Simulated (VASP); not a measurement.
A cell of SiC (wurtzite) near equilibrium:

```yaml
crystal:
  lattice:
    - [1.54558, -2.67701, 0.00000]
    - [1.54558, 2.67701, 0.00000]
    - [0.00000, 0.00000, 5.07586]
  atoms:
    - { symbol: Si, position: [0.66667, 0.33333, 0.49958] }
    - { symbol: Si, position: [0.33333, 0.66667, 0.99958] }
    - { symbol: C, position: [0.66667, 0.33333, 0.87542] }
    - { symbol: C, position: [0.33333, 0.66667, 0.37542] }
```

The numbers are results of PBE GGA, VASP's PBE PAW potentials (set 64) (plane waves; VASP), not measurements.

| run | ΔE (meV/atom) | σxx | σyy | σzz | largest shear component, with its sign (GPa) |
|---|---|---|---|---|---|
| as it is | 0.0 | -0.03 | -0.03 | -0.36 | 0.00 |
| after one change | 0.1 | -0.03 | -0.03 | -0.36 | -0.82 |
Stress is in GPa, positive when the cell is compressed.

### Question
What was changed between the two runs?
A) biaxial strain of +0.5 % in the xz plane
B) isotropic strain of +1.0 %
C) shear strain γ_xz = +0.5 %
D) shear strain γ_xz = -3.0 %

### Answer
C, shear strain γ_xz = +0.5 %

The compound is SiC in the wurtzite structure, the rare 2H polytype.
